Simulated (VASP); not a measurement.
Computed with PBEsol GGA, VASP's PBE PAW potentials (set 64) (plane waves; VASP 6.6.1).

The input files of a VASP run:

INCAR:
```
! general
SYSTEM  = EuO
PREC    = Accurate
ENCUT   = 520
LREAL   = .FALSE.
LASPH   = .TRUE.

! electronic loop
EDIFF   = 1E-7
NELM    = 100
ALGO    = Normal
LMAXMIX = 6

! smearing
ISMEAR  = -5

! functional
GGA     = PS

! ions
ISIF    = 2

! output
LWAVE   = .FALSE.
LCHARG  = .TRUE.
LORBIT  = 11
NEDOS   = 601
```

KPOINTS:
```
Automatic mesh
0
Gamma
10 10 10
0 0 0
```

**POSCAR**
```
EuO
1.0
  0.0000000000   2.4488789183   2.4488789183
  2.4488789183   0.0000000000   2.4488789183
  2.4488789183   2.4488789183   0.0000000000
Eu O
1 1
direct
  0.0000000000   0.0000000000   0.0000000000
  0.5000000000   0.5000000000   0.5000000000
```

POTCAR, in this order: Eu_2 O (PBE.64 set). Program: vasp_std.

What VASP printed:

### OSZICAR
```
       N       E                     dE             d eps       ncg     rms          rms(c)
DAV:   1     0.900522935604E+02    0.90052E+02   -0.62553E+03  1090   0.123E+03
DAV:   2    -0.772705344058E+01   -0.97779E+02   -0.92278E+02  1563   0.331E+02
DAV:   3    -0.156498975719E+02   -0.79228E+01   -0.78421E+01  1604   0.970E+01
DAV:   4    -0.157557722743E+02   -0.10587E+00   -0.10564E+00  1682   0.999E+00
DAV:   5    -0.157564343516E+02   -0.66208E-03   -0.66179E-03  1537   0.612E-01    0.185E+01
DAV:   6    -0.141395036825E+02    0.16169E+01   -0.11220E+01  1648   0.289E+01    0.183E+01
DAV:   7    -0.140539592027E+02    0.85544E-01   -0.46910E-01  1594   0.666E+00    0.109E+01
DAV:   8    -0.140538571673E+02    0.10204E-03   -0.79317E-02  1522   0.370E+00    0.402E-01
DAV:   9    -0.140535946652E+02    0.26250E-03   -0.19236E-03  1354   0.439E-01    0.159E-01
DAV:  10    -0.140536690026E+02   -0.74337E-04   -0.52582E-04  1578   0.286E-01    0.709E-02
DAV:  11    -0.140536679211E+02    0.10816E-05   -0.21435E-05  1643   0.572E-02    0.238E-02
DAV:  12    -0.140536689848E+02   -0.10637E-05   -0.17365E-06  1163   0.132E-02    0.118E-03
DAV:  13    -0.140536690402E+02   -0.55436E-07   -0.32772E-08   920   0.210E-03
   1 F= -.14053669E+02 E0= -.14053669E+02  d E =0.000000E+00
```

### OUTCAR
```
------------------------ aborting loop because EDIFF is reached ----------------------------------------
  FORCE on cell =-STRESS in cart. coord.  units (eV):
  Direction    XX          YY          ZZ          XY          YZ          ZX
  --------------------------------------------------------------------------------------
  Total       -0.0027707     -0.0027707     -0.0027707     -0.0000000      0.0000000     -0.0000000
  in kB       -0.1511359     -0.1511359     -0.1511359     -0.0000000      0.0000000     -0.0000000
  external PRESSURE =      -0.1511359 kB  Pullay stress =       0.0000000 kB
  volume of cell :       29.37
      direct lattice vectors                 reciprocal lattice vectors
     0.000000000  2.448878918  2.448878918    -0.204175060  0.204175060  0.204175060
     2.448878918  0.000000000  2.448878918     0.204175060 -0.204175060  0.204175060
     2.448878918  2.448878918  0.000000000     0.204175060  0.204175060 -0.204175060
  FREE ENERGIE OF THE ION-ELECTRON SYSTEM (eV)
  ---------------------------------------------------
  free  energy   TOTEN  =       -14.0536690402 eV

  energy  without entropy=      -14.0536690402  energy(sigma->0) =      -14.05366904

 total charge

# of ion       s       p       d       tot
------------------------------------------
    1        0.366   7.024   1.073   8.463
    2        1.555   3.443   0.000   4.997
--------------------------------------------------
tot          1.921  10.467   1.073  13.461
```
(Selected blocks of OUTCAR.)

The 4f electrons are frozen in the core of the lanthanide potential, so 4f levels, which can set the real gap, and their magnetism are missing.

The compound is EuO in the rock salt structure. It was relaxed first, which changed the volume by -13 %.
